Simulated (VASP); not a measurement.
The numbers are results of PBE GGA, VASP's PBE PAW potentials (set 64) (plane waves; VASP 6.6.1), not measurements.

The input files of a VASP run:

KPOINTS:
```
Automatic mesh
0
gamma
 6 6 4
```

INCAR:
```
ALGO  =  Normal
EDIFF  =  1E-6
ENCUT  =  400
GGA  =  PE
ISIF  =  2
ISMEAR  =  0
LASPH  =  .True.
LCHARG  =  .False.
LMAXMIX  =  6
LREAL  =  .False.
LWAVE  =  .False.
NELM  =  100
PREC  =  Accurate
SIGMA  =  0.05
SYSTEM  =  PtSe2
```

### POSCAR
```
PtSe2
1.0
  1.8151870000  -3.2568990000   0.0000000000
  1.8151870000   3.2568990000   0.0000000000
  0.0000000000   0.0000000000   5.1615400000
Pt Se
1 2
Cartesian
  0.0000000000   0.0000000000   0.0000000000
  1.8151870000   1.0856351713   1.3161927000
  1.8872426632  -1.0856351713   3.8453473000
```

POTCAR, in this order: Pt Se (PBE.64 set). Program: vasp_std.

Output of the run:

**OSZICAR**
```
       N       E                     dE             d eps       ncg     rms          rms(c)
DAV:   1     0.970212127689E+02    0.97021E+02   -0.87987E+03  2328   0.104E+03
DAV:   2    -0.111845250567E+02   -0.10821E+03   -0.10589E+03  2966   0.213E+02
DAV:   3    -0.149044963982E+02   -0.37200E+01   -0.37074E+01  2777   0.432E+01
DAV:   4    -0.149301013200E+02   -0.25605E-01   -0.25601E-01  2840   0.390E+00
DAV:   5    -0.149304115421E+02   -0.31022E-03   -0.31022E-03  2833   0.401E-01    0.131E+01
DAV:   6    -0.143669854617E+02    0.56343E+00   -0.48986E+00  2294   0.220E+01    0.796E+00
DAV:   7    -0.141771758887E+02    0.18981E+00   -0.93195E-01  2287   0.104E+01    0.396E+00
DAV:   8    -0.141595854012E+02    0.17590E-01   -0.62356E-02  2469   0.190E+00    0.866E-01
DAV:   9    -0.141564671693E+02    0.31182E-02   -0.10293E-02  2609   0.111E+00    0.177E-01
DAV:  10    -0.141566455165E+02   -0.17835E-03   -0.12631E-03  2693   0.288E-01    0.456E-02
DAV:  11    -0.141566596185E+02   -0.14102E-04   -0.79437E-05  2889   0.928E-02    0.215E-02
DAV:  12    -0.141566604075E+02   -0.78901E-06   -0.17371E-05  2560   0.373E-02    0.353E-03
DAV:  13    -0.141566609160E+02   -0.50854E-06   -0.87572E-07  2232   0.704E-03
   1 F= -.14156661E+02 E0= -.14155968E+02  d E =-.138672E-02
```

OUTCAR:
```
------------------------ aborting loop because EDIFF is reached ----------------------------------------
  FORCE on cell =-STRESS in cart. coord.  units (eV):
  Direction    XX          YY          ZZ          XY          YZ          ZX
  --------------------------------------------------------------------------------------
  Total        3.7208758      1.9309115      1.3916021      0.4284161      0.7128814      0.7575518
  in kB       97.6834060     50.6918324     36.5334519     11.2471228     18.7151322     19.8878558
  external PRESSURE =      61.6362301 kB  Pullay stress =       0.0000000 kB
  volume of cell :       61.03
      direct lattice vectors                 reciprocal lattice vectors
     1.815187000 -3.256899000  0.000000000     0.275453714 -0.153520266  0.000000000
     1.815187000  3.256899000  0.000000000     0.275453714  0.153520266  0.000000000
     0.000000000  0.000000000  5.161540000     0.000000000  0.000000000  0.193740628
 POSITION                                       TOTAL-FORCE (eV/Angst)
 -----------------------------------------------------------------------------------
      0.00000      0.00000      0.00000         0.604651      0.038474      0.048148
      1.81519      1.08564      1.31619         0.030320      0.168584      0.200162
      1.88724     -1.08564      3.84535        -0.634971     -0.207058     -0.248310
 -----------------------------------------------------------------------------------
    total drift:                                0.000011      0.000003     -0.000005
  FREE ENERGIE OF THE ION-ELECTRON SYSTEM (eV)
  ---------------------------------------------------
  free  energy   TOTEN  =       -14.1566609160 eV

  energy  without entropy=      -14.1552741969  energy(sigma->0) =      -14.15596756
```
(Selected blocks of OUTCAR.)

### OUTCAR
```
 val. band max:        6.4503058461   @ k =   0.3333  -0.3333   0.2500

 cond. band min:       6.4961529775   @ k =   0.0000  -0.1667  -0.2500


 Fermi energy:         6.4714888158

 k-point     1 :       0.0000    0.0000    0.0000
  band No.  band energies     occupation
      1      -9.1427      2.00000
      2      -6.4923      2.00000
      3      -0.7619      2.00000
      4       0.1566      2.00000
      5       0.2487      2.00000
      6       2.4475      2.00000
      7       2.5887      2.00000
      8       3.7744      2.00000
      9       5.3824      2.00000
     10       5.6474      2.00000
     11       6.8314      0.00000
     12       7.7644      0.00000
     13       8.0135      0.00000
     14      10.2081      0.00000
     15      10.6868      0.00000

 k-point     2 :       0.1667    0.0000    0.0000
  band No.  band energies     occupation
      1      -8.8323      2.00000
      2      -6.5885      2.00000
      3      -0.3924      2.00000
      4       0.3214      2.00000
      5       0.4094      2.00000
      6       2.0625      2.00000
      7       2.3192      2.00000
      8       3.3478      2.00000
      9       4.7449      2.00000
     10       5.0875      2.00000
     11       5.8441      2.00000
     12       7.8080      0.00000
     13       8.0752      0.00000
     14      11.5835      0.00000
     15      12.0370      0.00000

 k-point     3 :       0.0000    0.1667    0.0000
  band No.  band energies     occupation
      1      -8.8269      2.00000
      2      -6.5962      2.00000
      3      -0.3672      2.00000
      4       0.3558      2.00000
      5       0.4316      2.00000
      6       1.9792      2.00000
      7       2.3042      2.00000
      8       3.2883      2.00000
      9       4.6550      2.00000
     10       5.2547      2.00000
     11       5.9334      2.00000
     12       7.8584      0.00000
     13       7.9419      0.00000
     14      11.5054      0.00000
     15      12.1302      0.00000
...
```

Unless said otherwise, spin-orbit coupling is left out, though it shifts the bands of the heavy elements here.

The compound is PtSe2 in the 1T layered structure. The cell was not relaxed at this level, atoms are displaced from their ideal sites. The k-mesh is coarse (spacing up to 0.33 per Å, 2π included), so the numbers may not be converged in it.
